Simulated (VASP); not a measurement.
Computed with PBE GGA + U (Dudarev), VASP's PBE PAW potentials (set 64) (plane waves; VASP).

The input files of a VASP run:

**INCAR**
```
ALGO = Normal
EDIFF = 1E-6
ENCUT = 400
GGA = PE
ISIF = 2
ISMEAR = 1
ISPIN = 2
LASPH = .TRUE.
LCHARG = .FALSE.
LDAU = .TRUE.
LDAUJ = 0 0
LDAUL = 2 -1
LDAUPRINT = 1
LDAUTYPE = 2
LDAUU = 1.0 0
LMAXMIX = 4
LORBIT = 10
LREAL = .FALSE.
LWAVE = .FALSE.
MAGMOM = 2*3.6 2*0.0
NELM = 100
PREC = Accurate
SIGMA = 0.1
SYSTEM = MnAs
```

**POSCAR**
```
MnAs
1
    1.9072440000    -3.1406900000     0.0000000000
    1.9072440000     3.1406900000     0.0000000000
    0.0000000000     0.0000000000     5.7573900000
Mn As
2 2
Direct
  0.0000000000   0.0000000000   0.5000000000
  0.0000000000   0.0000000000   0.0000000000
  0.3333330000   0.6666670000   0.2500000000
  0.6932610000   0.3599270000   0.7500000000
```

### KPOINTS
```
Automatic mesh
0
Gamma
9 9 5
0 0 0
```

POTCAR, in this order: Mn_pv As (PBE.64 set). Program: vasp_std.

Output

**OUTCAR**
```
 ion  position               nearest neighbor table
   1  0.000  0.000  0.500-   4 2.54   3 2.54   4 2.54   3 2.61   3 2.61   4 2.68   2 2.88   2 2.88
  LATTYP: Found a base centered orthorhombic cell.
 ALAT       =     3.8144880000
 B/A-ratio  =     1.6467164138
 C/A-ratio  =     1.5093480436
 Subroutine PRICEL returns:
 Original cell was already a primitive cell.
 Subroutine GETGRP returns: Found  2 space group operations
The static configuration has the point symmetry C_1 .
 The point group associated with its full space group is C_1h.
The dynamic configuration has the point symmetry C_1 .
The overall configuration has the point symmetry C_1 .
 Subroutine INISYM returns: Found  2 space group operations
 Subroutine IBZKPT returns following result:
 Found    123 irreducible k-points:

 Following reciprocal coordinates:
            Coordinates               Weight
  0.000000  0.000000  0.000000      1.000000
  0.111111  0.000000  0.000000      2.000000
  0.000000  0.111111  0.000000      2.000000
  0.222222  0.000000  0.000000      2.000000
  0.000000  0.222222  0.000000      2.000000
  0.333333  0.000000  0.000000      2.000000
  0.000000  0.333333  0.000000      2.000000
  0.444444  0.000000  0.000000      2.000000
  0.000000  0.444444  0.000000      2.000000
  0.111111  0.111111  0.000000      2.000000
  0.222222  0.111111  0.000000      2.000000
  0.111111  0.222222  0.000000      2.000000
  0.333333  0.111111  0.000000      2.000000
  0.111111  0.333333  0.000000      2.000000
  0.444444  0.111111  0.000000      2.000000
  0.111111  0.444444  0.000000      2.000000
 -0.444444  0.111111  0.000000      2.000000
  0.111111 -0.444444  0.000000      2.000000
 -0.333333  0.111111  0.000000      2.000000
  0.111111 -0.333333  0.000000      2.000000
 -0.222222  0.111111  0.000000      2.000000
  0.111111 -0.222222  0.000000      2.000000
 -0.111111  0.111111  0.000000      2.000000
  0.222222  0.222222  0.000000      2.000000
  0.333333  0.222222  0.000000      2.000000
  0.222222  0.333333  0.000000      2.000000
  0.444444  0.222222  0.000000      2.000000
  0.222222  0.444444  0.000000      2.000000
 -0.444444  0.222222  0.000000      2.000000
  0.222222 -0.444444  0.000000      2.000000
 -0.333333  0.222222  0.000000      2.000000
  0.222222 -0.333333  0.000000      2.000000
 -0.222222  0.222222  0.000000      2.000000
  0.333333  0.333333  0.000000      2.000000
  0.444444  0.333333  0.000000      2.000000
  0.333333  0.444444  0.000000      2.000000
 -0.444444  0.333333  0.000000      2.000000
  0.333333 -0.444444  0.000000      2.000000
 -0.333333  0.333333  0.000000      2.000000
  0.444444  0.444444  0.000000      2.000000
   k-points           NKPTS =    123   k-points in BZ     NKDIM =    123   number of bands    NBANDS=     26
   number of dos      NEDOS =    301   number of ions     NIONS =      4
   total plane-waves  NPLWV =  23040
   dimension x,y,z NGX =    24 NGY =   24 NGZ =   40
   dimension x,y,z NGXF=    48 NGYF=   48 NGZF=   80
   ions per type =               2   2
   PREC   = accura    normal or accurate (medium, high low for compatibility)
   ISTART =      0    job   : 0-new  1-cont  2-samecut
   ICHARG =      2    charge: 1-file 2-atom 10-const
   ISPIN  =      2    spin polarized calculation?
   LNONCOLLINEAR =      F non collinear calculations
   LSORBIT =      F    spin-orbit coupling
   INIWAV =      1    electr: 0-lowe 1-rand  2-diag
   ENCUT  =  400.0 eV  29.40 Ry    5.42 a.u.   5.99  5.99  9.39*2*pi/ulx,y,z
   NELM   =    100;   NELMIN=  2; NELMDL= -5     # of ELM steps
   EDIFF  = 0.1E-05   stopping-criterion for ELM
...
```

**OSZICAR**
```
       N       E                     dE             d eps       ncg     rms          rms(c)
DAV:   1     0.292520488591E+03    0.29252E+03   -0.17425E+04 14448   0.122E+03
DAV:   2    -0.112956490348E+02   -0.30382E+03   -0.29156E+03 13010   0.365E+02
DAV:   3    -0.286106306363E+02   -0.17315E+02   -0.16863E+02 14742   0.933E+01
DAV:   4    -0.289945177205E+02   -0.38389E+00   -0.38148E+00 14064   0.131E+01
DAV:   5    -0.289994266979E+02   -0.49090E-02   -0.49056E-02 14408   0.176E+00    0.165E+01
DAV:   6    -0.294056644396E+02   -0.40624E+00   -0.34471E+01 13470   0.604E+01    0.205E+01
DAV:   7    -0.266330636498E+02    0.27726E+01   -0.12000E+01 13296   0.395E+01    0.643E+00
DAV:   8    -0.268091166946E+02   -0.17605E+00   -0.80595E-01 13680   0.529E+00    0.381E+00
DAV:   9    -0.267688418643E+02    0.40275E-01   -0.28691E-01 14442   0.478E+00    0.241E+00
DAV:  10    -0.268011787447E+02   -0.32337E-01   -0.55003E-02 13916   0.199E+00    0.138E+00
DAV:  11    -0.268147937692E+02   -0.13615E-01   -0.21594E-02 14774   0.142E+00    0.241E-01
DAV:  12    -0.268153421677E+02   -0.54840E-03   -0.22321E-03 13446   0.293E-01    0.779E-02
DAV:  13    -0.268153503172E+02   -0.81495E-05   -0.16320E-04 14504   0.885E-02    0.536E-02
DAV:  14    -0.268153806884E+02   -0.30371E-04   -0.38334E-05 13352   0.574E-02    0.210E-02
DAV:  15    -0.268153824896E+02   -0.18012E-05   -0.61791E-06 13900   0.198E-02    0.569E-03
DAV:  16    -0.268153815209E+02    0.96868E-06   -0.68172E-07  6898   0.563E-03
   1 F= -.26815382E+02 E0= -.26815989E+02  d E =0.182239E-02  mag=     7.0703
```

File OUTCAR:
```
------------------------ aborting loop because EDIFF is reached ----------------------------------------
  FORCE on cell =-STRESS in cart. coord.  units (eV):
  Direction    XX          YY          ZZ          XY          YZ          ZX
  --------------------------------------------------------------------------------------
  Total       -0.4057803      1.4779758     -0.3265173      0.3914334      0.0000000      0.0000000
  in kB       -9.4257196     34.3313543     -7.5845497      9.0924619      0.0000000      0.0000000
  external PRESSURE =       5.7736950 kB  Pullay stress =       0.0000000 kB
  volume of cell :       68.97
      direct lattice vectors                 reciprocal lattice vectors
     1.907244000 -3.140690000  0.000000000     0.262158381 -0.159200685  0.000000000
     1.907244000  3.140690000  0.000000000     0.262158381  0.159200685  0.000000000
     0.000000000  0.000000000  5.757390000     0.000000000  0.000000000  0.173689814
 POSITION                                       TOTAL-FORCE (eV/Angst)
 -----------------------------------------------------------------------------------
      0.00000      0.00000      2.87870         0.299428      0.031982     -0.038926
      0.00000      0.00000      0.00000         0.299428      0.031982      0.038926
      1.90724      1.04690      1.43935         0.001607     -0.224569      0.000000
      2.00869     -1.04690      4.31804        -0.600464      0.160604      0.000000
 -----------------------------------------------------------------------------------
    total drift:                               -0.000016     -0.000002     -0.000000
  FREE ENERGIE OF THE ION-ELECTRON SYSTEM (eV)
  ---------------------------------------------------
  free  energy   TOTEN  =       -26.8153815209 eV

  energy  without entropy=      -26.8172039157  energy(sigma->0) =      -26.81598899

 total charge

# of ion       s       p       d       tot
------------------------------------------
    1        0.281   6.243   5.013  11.537
    2        0.281   6.243   5.013  11.537
    3        1.235   1.523   0.044   2.802
    4        1.235   1.525   0.044   2.805
--------------------------------------------------
tot          3.032  15.535  10.114  28.680

 magnetization (x)

# of ion       s       p       d       tot
------------------------------------------
    1        0.040   0.030   3.537   3.606
    2        0.040   0.030   3.537   3.606
    3        0.017  -0.167   0.009  -0.141
    4        0.017  -0.167   0.009  -0.142
--------------------------------------------------
tot          0.112  -0.274   7.091   6.929
```
(Selected blocks of OUTCAR.)

### OUTCAR
```
 val. band max:        6.7308132304   @ k =   0.2222   0.1111   0.2000

 cond. band min:       6.7419557443   @ k =   0.0000   0.2222  -0.2000


 Fermi energy:         6.7377999237

 spin component 1

 k-point     1 :       0.0000    0.0000    0.0000
  band No.  band energies     occupation
      1     -43.5540      1.00000
      2     -43.5459      1.00000
      3     -43.5256      1.00000
      4     -43.5169      1.00000
      5     -43.4056      1.00000
      6     -43.3224      1.00000
      7      -6.3637      1.00000
      8      -3.9027      1.00000
      9       0.1925      1.00000
     10       2.1550      1.00000
     11       2.2890      1.00000
     12       2.6788      1.00000
     13       3.1544      1.00000
     14       3.2533      1.00000
     15       3.3567      1.00000
     16       3.4852      1.00000
     17       4.1984      1.00000
     18       4.2308      1.00000
     19       5.4767      1.00000
     20       7.0889     -0.00000
     21       7.5320     -0.00000
     22       8.1310     -0.00000
     23       9.1056      0.00000
     24       9.4372      0.00000
     25      10.4689      0.00000
     26      11.5005      0.00000

 k-point     2 :       0.1111    0.0000    0.0000
  band No.  band energies     occupation
      1     -43.5546      1.00000
      2     -43.5464      1.00000
      3     -43.5257      1.00000
      4     -43.5171      1.00000
      5     -43.4057      1.00000
      6     -43.3221      1.00000
      7      -6.2207      1.00000
      8      -3.8756      1.00000
      9       0.3633      1.00000
     10       2.1673      1.00000
     11       2.2852      1.00000
     12       2.6639      1.00000
     13       3.0691      1.00000
     14       3.2177      1.00000
     15       3.2873      1.00000
     16       3.5125      1.00000
     17       4.1500      1.00000
     18       4.2200      1.00000
     19       5.4527      1.00000
     20       6.3549      1.00000
...
```

The moments were started parallel, and other spin orders were not tried in this run.

The compound is MnAs in the NiAs type structure. The cell was not relaxed at this level, atoms are displaced from their ideal sites. The run is one of a series of settings (LDAU = .TRUE., LDAUJ = 0 0, LDAUL = 2 -1, LDAUTYPE = 2, LDAUU = 1.0 0 against the base run), some of them coarse on purpose.
